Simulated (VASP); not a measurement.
# MoSeS in VASP: single point with PBEsol+D3(BJ)

Aim: the single point of MoSeS with PBEsol+D3(BJ).

Everything below comes from runs of VASP 6.6.1. Logs are shortened: lines on timing, memory, paths and dates and some standing lists are left out, and cuts for length are marked.

## 1. The structure

The cell holds a slab with vacuum, 3 atoms: a = 3.146 Å, b = 3.146 Å, c = 24.520 Å, α = 90.00°, β = 90.00°, γ = 120.00°.

The cell was built by a generator and needn't be a form met in nature.

## 2. Single point, PBEsol+D3(BJ)

The input, INCAR:

```
SYSTEM = MoSeS
ALGO = Normal
DIPOL = 0.5 0.5 0.632
EDIFF = 1E-7
ENCUT = 520
GGA = PS
IDIPOL = 3
ISIF = 2
ISMEAR = 0
IVDW = 12
LASPH = .True.
LCHARG = .False.
LDIPOL = .True.
LREAL = .False.
LWAVE = .False.
NBANDS = 20
NELM = 100
PREC = Accurate
SIGMA = 0.04
```

The input, KPOINTS:

```
k-points
0
Gamma
  12 12 1
  0 0 0
```

The input, POSCAR:

```
MoSeS
1.0
    3.1461890182      0.0000000000      0.0000000000
   -1.5730945091      2.7246796149      0.0000000000
    0.0000000000      0.0000000000     24.5200000000
S Mo Se
1 1 1
Direct
    0.6666666667      0.3333333333      0.5664807267
    0.3333333333      0.6666666667      0.6292097743
    0.6666666667      0.3333333333      0.6991608330
```

Potentials or basis: VASP PAW PBE potentials, release 64 (S, Mo_sv, Se).

On the command line:

```bash
cat potpaw_PBE.64/S/POTCAR potpaw_PBE.64/Mo_sv/POTCAR potpaw_PBE.64/Se/POTCAR > POTCAR
mpirun -np 1 vasp_std > vasp.out
```

OUTCAR:

```text
SYSTEM = MoSeS
   EDIFF = 1E-7
   ENCUT = 520
   GGA = PS
   ISIF = 2
   ISMEAR = 0
   IVDW = 12
   LASPH = .True.
   LREAL = .False.
   NELM = 100
   PREC = Accurate
 IVDW          = 12

 ion  position               nearest neighbor table
   1  0.667  0.333  0.566-   2 2.38   2 2.38   2 2.38
   2  0.333  0.667  0.629-   1 2.38   1 2.38   1 2.38   3 2.50   3 2.50   3 2.50
   3  0.667  0.333  0.699-   2 2.50   2 2.50   2 2.50

  LATTYP: Found a hexagonal cell.
 ALAT       =     3.1461890182
 C/A-ratio  =     7.7935559047

  Lattice vectors:

 A1 = (   3.1461890182,   0.0000000000,   0.0000000000)
 A2 = (  -1.5730945091,   2.7246796149,   0.0000000000)
 A3 = (   0.0000000000,   0.0000000000,  24.5200000000)

Analysis of symmetry for initial positions (statically):
=====================================================================
 Subroutine PRICEL returns:
 Original cell was already a primitive cell.

 Routine SETGRP: Setting up the symmetry group for a
 hexagonal supercell.

 Subroutine GETGRP returns: Found  6 space group operations
 (whereof  6 operations were pure point group operations)
 out of a pool of 24 trial point group operations.

The static configuration has the point symmetry C_3v.

Analysis of symmetry for dynamics (positions and initial velocities):
=====================================================================
 Subroutine PRICEL returns:
 Original cell was already a primitive cell.

 Routine SETGRP: Setting up the symmetry group for a
 hexagonal supercell.

 Subroutine GETGRP returns: Found  6 space group operations
 (whereof  6 operations were pure point group operations)
 out of a pool of 24 trial point group operations.

The dynamic configuration has the point symmetry C_3v.

 Subroutine INISYM returns: Found  6 space group operations
 (whereof  6 operations are pure point group operations),
 and found     1 'primitive' translations

----------------------------------------------------------------------------------------

                                     Primitive cell

  volume of cell :     210.1942

  direct lattice vectors                    reciprocal lattice vectors
     3.146189018  0.000000000  0.000000000     0.317844857  0.183507814  0.000000000
    -1.573094509  2.724679615  0.000000000     0.000000000  0.367015628  0.000000000
     0.000000000  0.000000000 24.520000000     0.000000000  0.000000000  0.040783034

[... 84 lines left out ...]
   NFREE  =      0    steps in history (QN), initial steepest desc. (CG)
   ISIF   =      2    stress and relaxation
   ISYM   =      2    0-nonsym 1-usesym 2-fastsym
   POTIM  = 0.5000    time-step for ionic-motion
   TEBEG  =    0.0;   TEEND  =   0.0 temperature during run
   PSTRESS=    0.0 pullay stress
   NELECT =      26.0000    total number of electrons
   NUPDOWN=      -1.0000    fix difference up-down
   EMIN   =  10.00;   EMAX   =-10.00  energy-range for DOS
   EFERMI =   0.00;   METHOD = LEGACY
   ISMEAR =     0;   SIGMA  =   0.04  broadening in eV -4-tet -1-fermi 0-gaus
   EFERMI_NEDOS =   21; number of points for ismear=-14 and -15
   IALGO  =     38    algorithm
   IMIX   =      4    mixing-type and parameters
     AMIX     =   0.40;   BMIX     =  1.00
     AMIX_MAG =   1.60;   BMIX_MAG =  1.00
  volume/ion in A,a.u.               =      70.06       472.82
  Fermi-wavevector in a.u.,A,eV,Ry     =   0.815691  1.541433  9.052662  0.665352
  Thomas-Fermi vector in A             =   1.925825
   LORBIT       =      0    0 simple, 1 ext, 2 COOP (PROOUT), +10 PAW based schemes
   GGA     = PS    functional components
   LHFCALC =     F    Hartree Fock is set to
   AEXX    =    0.0000 exact exchange contribution
   IVDW    =    12    specifies the selected vdW correction
   LEPSILON=     F    determine dielectric tensor
   LRPA    =     F    only Hartree local field effects (RPA)
 non-spin polarized calculation
 Gauss-broadening in eV      SIGMA  =   0.04
  energy-cutoff  :      520.00
  volume of cell :      210.19
 maximum number of plane-waves:      5688
 NGX is ok and might be reduce to    24
   NGX = 11   NGY = 11   NGZ = 91

 dipolmoment           0.000000      0.000000      0.000018 electrons x Angstroem

 number of electron      26.0000001 magnetization

 dipolmoment           0.000000      0.000000     -0.034084 electrons x Angstroem

 Free energy of the ion-electron system (eV)
  ---------------------------------------------------
  ext. energy  EPLUGINS =         0.00000000
  ---------------------------------------------------
  free energy    TOTEN  =       -22.45131146 eV

  energy without entropy =      -22.45131146  energy(sigma->0) =      -22.45131146

 E-fermi :  -2.1860     XC(G=0):  -3.2850

 val. band max:       -2.3768444892   @ k =   0.3333   0.3333   0.0000
 cond. band min:      -0.7001874849   @ k =   0.1667   0.1667   0.0000
 fundamental gap:      1.6766570043
 Fermi energy:        -2.1860363940

 k-point     1 :       0.0000    0.0000    0.0000
  band No.  band energies     occupation
      1     -62.9918      2.00000
      2     -37.2495      2.00000
      3     -36.9354      2.00000
      4     -36.9354      2.00000
      5     -16.9487      2.00000
      6     -15.5685      2.00000
[... 426 lines left out ...]
     19       4.8057      0.00000
     20       7.0946      0.00000

------------------------ aborting loop because EDIFF is reached ----------------------------------------

 vacuum level on the upper side and lower side of the slab       (xc-potential included)        -0.362         0.343

 Edisp (eV)   -0.82601

 E8    (eV) :    -0.5532

  FORCE on cell =-STRESS in cart. coord.  units (eV):
  Direction    XX          YY          ZZ          XY          YZ          ZX
  --------------------------------------------------------------------------------------
  -------------------------------------------------------------------------------------
  Total       0.93924     0.93924     0.18785     0.00000     0.00000     0.00000
  in kB       7.15923     7.15923     1.43188     0.00000     0.00000     0.00000
  external pressure =        5.25 kB  Pullay stress =        0.00 kB

 VOLUME and BASIS-vectors are now :
 -----------------------------------------------------------------------------
  energy-cutoff  :      520.00
  volume of cell :      210.19
      direct lattice vectors                 reciprocal lattice vectors
     3.146189018  0.000000000  0.000000000     0.317844857  0.183507814  0.000000000
    -1.573094509  2.724679615  0.000000000     0.000000000  0.367015628  0.000000000
     0.000000000  0.000000000 24.520000000     0.000000000  0.000000000  0.040783034

 POSITION                                       TOTAL-FORCE (eV/Angst)
 -----------------------------------------------------------------------------------
      1.57309      0.90823     13.89011        -0.000000      0.000000     -0.065822
     -0.00000      1.81645     15.42822         0.000000     -0.000000      0.004279
      1.57309      0.90823     17.14342        -0.000000     -0.000000      0.061543
 -----------------------------------------------------------------------------------
    total drift:                                0.000000     -0.000000     -0.000080

  FREE ENERGIE OF THE ION-ELECTRON SYSTEM (eV)
  ---------------------------------------------------
  free  energy   TOTEN  =       -23.2773184087 eV

  energy  without entropy=      -23.2773184087  energy(sigma->0) =      -23.27731841

 vacuum level on the upper side and lower side of the slab         2.814         3.535
```

OSZICAR:

```text
N       E                     dE             d eps       ncg     rms          rms(c)
DAV:   1     0.144642193898E+03    0.14464E+03   -0.13311E+04  1056   0.101E+03
DAV:   2    -0.126291702594E+02   -0.15727E+03   -0.15361E+03  1068   0.215E+02
DAV:   3    -0.235335050447E+02   -0.10904E+02   -0.10824E+02  1000   0.514E+01
[... 17 lines left out ...]
DAV:  21    -0.224513094543E+02   -0.97062E-05   -0.42685E-07   744   0.160E-03    0.478E-04
DAV:  22    -0.224513103646E+02   -0.91036E-06   -0.20653E-08   792   0.468E-04    0.349E-04
DAV:  23    -0.224513111159E+02   -0.75124E-06   -0.14956E-08   664   0.305E-04    0.126E-04
DAV:  24    -0.224513114038E+02   -0.28790E-06   -0.58314E-09   648   0.166E-04    0.623E-05
DAV:  25    -0.224513114585E+02   -0.54697E-07   -0.70089E-10   572   0.777E-05
   1 F= -.23277318E+02 E0= -.23277318E+02  d E =-.411013E-13
```

stdout:

```text
POSCAR found type information on POSCAR S MoSe
 POSCAR found :  3 types and       3 ions
 scaLAPACK will be used
 -----------------------------------------------------------------------------
|                                                                             |
|                                                                             |
|     You enforced a specific xc type in the INCAR file but a different       |
|     I HOPE YOU KNOW WHAT YOU ARE DOING!                                     |
|                                                                             |
 -----------------------------------------------------------------------------

 LDA part: xc-table for (Slater+PW92), standard interpolation
 POSCAR, INCAR and KPOINTS ok, starting setup
 FFT: planning ... GRIDC
 FFT: planning ... GRID_SOFT
 FFT: planning ... GRID
 WAVECAR not read
 entering main loop
```

Run time: 82 s. Hardware: 1 thread of AMD EPYC 9R45 (Zen 5), shared host; peak memory 0.33 GiB.

Results:

```yaml
Free_energy: -23.2773 eV
Largest_force: 0.066 eV/Å
Band_gap_on_the_k_mesh: 1.68 eV, indirect (least direct gap 1.91 eV)
Dispersion_energy_per_atom: -0.275 eV
```

Forces in eV/Å, atoms in the order of the input:
```
S    0.000  0.000 -0.066
Mo   0.000  0.000  0.004
Se   0.000  0.000  0.062
```

Caveat: the PAW data sets were made with another functional, which shifts forces and pressure a little. PBEsol gaps usually lie below the measured ones, often by a third to a half.
